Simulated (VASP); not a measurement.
These are vdW-DF2, VASP's PBE PAW potentials (set 64) (plane waves; VASP) values and carry that method's errors.

Input for VASP

**INCAR**
```
SYSTEM = GaAs
PREC = Accurate
ENCUT = 520
EDIFF = 1E-7
NELM = 100
ALGO = Normal
LREAL = .FALSE.
LASPH = .TRUE.
ISMEAR = 0
SIGMA = 0.05
GGA = ML
ZAB_VDW = -1.8867
LUSE_VDW = .TRUE.
AGGAC = 0.0
LMAXMIX = 4
LWAVE = .FALSE.
LCHARG = .FALSE.
LORBIT = 11
ICHARG = 11
```

File POSCAR:
```
GaAs
1
    0.0000000000     2.9617051474     2.9617051474
    2.9617051474     0.0000000000     2.9617051474
    2.9617051474     2.9617051474     0.0000000000
Ga As
1 1
Direct
  0.0000000000   0.0000000000   0.0000000000
  0.2500000000   0.2500000000   0.2500000000
```

File KPOINTS:
```
k-points along high-symmetry lines
15
Line-mode
Reciprocal
  0.000000   0.000000   0.000000 ! GAMMA
 -0.500000  -0.500000   0.000000 ! X

 -0.500000  -0.500000   0.000000 ! X
 -0.375000  -0.375000   0.250000 ! U

 -0.375000   0.000000   0.375000 ! K
  0.000000   0.000000   0.000000 ! GAMMA

  0.000000   0.000000   0.000000 ! GAMMA
  0.000000   0.000000   0.500000 ! L

  0.000000   0.000000   0.500000 ! L
 -0.500000  -0.250000   0.250000 ! W

 -0.500000  -0.250000   0.250000 ! W
 -0.500000  -0.500000   0.000000 ! X
```

POTCAR, in this order: Ga_d As (PBE.64 set). Program: vasp_std. Read from the step before: CHGCAR.

The run wrote:

**OSZICAR**
```
       N       E                     dE             d eps       ncg     rms          rms(c)
DAV:   1     0.873515845686E+02    0.87352E+02   -0.92272E+03  2369   0.181E+03
DAV:   2     0.532294560162E+01   -0.82029E+02   -0.78985E+02  2555   0.327E+02
DAV:   3    -0.116267164983E+01   -0.64856E+01   -0.63965E+01  2985   0.759E+01
DAV:   4    -0.128465386691E+01   -0.12198E+00   -0.12036E+00  2666   0.113E+01
DAV:   5    -0.128703561914E+01   -0.23818E-02   -0.23812E-02  2918   0.138E+00
DAV:   6    -0.128714003526E+01   -0.10442E-03   -0.10441E-03  3272   0.247E-01
DAV:   7    -0.128714087770E+01   -0.84244E-06   -0.84251E-06  2942   0.184E-02
DAV:   8    -0.128714091179E+01   -0.34090E-07   -0.33871E-07  2038   0.248E-03
   1 F= -.12871409E+01 E0= -.12855945E+01  d E =-.309281E-02
```

File OUTCAR:
```
 val. band max:        2.7707724336   @ k =   0.0000   0.0000   0.0000

 cond. band min:       2.9545448257   @ k =   0.0000   0.0000   0.0357



 k-point     1 :       0.0000    0.0000    0.0000
  band No.  band energies     occupation
      1     -11.9468      2.00000
      2     -11.9468      2.00000
      3     -11.9468      2.00000
      4     -11.8974      2.00000
      5     -11.8974      2.00000
      6      -9.1409      2.00000
      7       1.9457      2.00000
      8       2.7708      1.45920
      9       2.7708      1.45920
     10       2.7708      1.45911
     11       6.4388      0.00000
     12       6.4388      0.00000
     13       6.4388      0.00000

 k-point     2 :      -0.0357   -0.0357    0.0000
  band No.  band energies     occupation
      1     -11.9478      2.00000
      2     -11.9465      2.00000
      3     -11.9465      2.00000
      4     -11.8976      2.00000
      5     -11.8973      2.00000
      6      -9.1248      2.00000
      7       1.6619      2.00000
      8       2.7191      1.96183
      9       2.7191      1.96182
     10       3.0516      0.00000
     11       6.3727      0.00000
     12       6.5120      0.00000
     13       6.5120      0.00000

 k-point     3 :      -0.0714   -0.0714    0.0000
  band No.  band energies     occupation
      1     -11.9507      2.00000
      2     -11.9455      2.00000
      3     -11.9454      2.00000
      4     -11.8979      2.00000
      5     -11.8970      2.00000
      6      -9.0768      2.00000
      7       1.1662      2.00000
      8       2.5765      2.00000
      9       2.5765      2.00000
     10       3.5343      0.00000
     11       6.1988      0.00000
     12       6.7188      0.00000
     13       6.7189      0.00000

 k-point     4 :      -0.1071   -0.1071    0.0000
  band No.  band energies     occupation
      1     -11.9553      2.00000
      2     -11.9438      2.00000
      3     -11.9438      2.00000
      4     -11.8986      2.00000
...
```

The density is held fixed in this step, so its total energy and stress have no physical meaning.

The compound is GaAs in the zinc blende structure. It was relaxed first, which changed the volume by +15 %. The two band edges printed at the top of OUTCAR don't enclose a gap: bands 8 to 10 meet at Γ and are partly filled there, so the gap is zero. The single s-like level (band 7), which is the conduction band minimum in real GaAs, a semiconductor with a direct gap, lies below them in this expanded cell.
